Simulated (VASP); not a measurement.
GaAs (zinc blende): the mBJ gap over mesh and path against the volume, with the cell scaled uniformly; LDA's own equilibrium is at 22.018 Å³/atom. VASP (PAW), 400 eV cut-off, 9×9×9 Γ-centred mesh, Gaussian smearing of 0.050 eV, potentials Ga_d As. mBJ is a potential without an energy functional, so only the levels count. Fit the value as a straight line in ln V.

```tsv
V (Å³/atom)	mBJ gap over mesh and path (eV)
19.376	1.743
20.037	1.825
20.697	1.898
21.358	1.956
22.018	1.795
22.679	1.564
```

Fit the rows as the text says and predict the value at 23.34.

The slope against ln V is -0.79 eV, but it isn't a deformation potential: the gap rises with volume up to 21.358 and then falls, since the conduction-band minimum moves from near X (indirect gap) to Γ (direct gap), and the two edges shift in opposite ways. The line misses the rows by up to 0.173 and gives 1.713 at 23.34. The run gave 1.344, -0.369 from the line, so one straight line doesn't hold across the change of band edge, neither within the rows nor beyond them.

Left out are failed runs and those whose mesh is unfit for this quantity.

The compound is GaAs in the zinc blende structure.
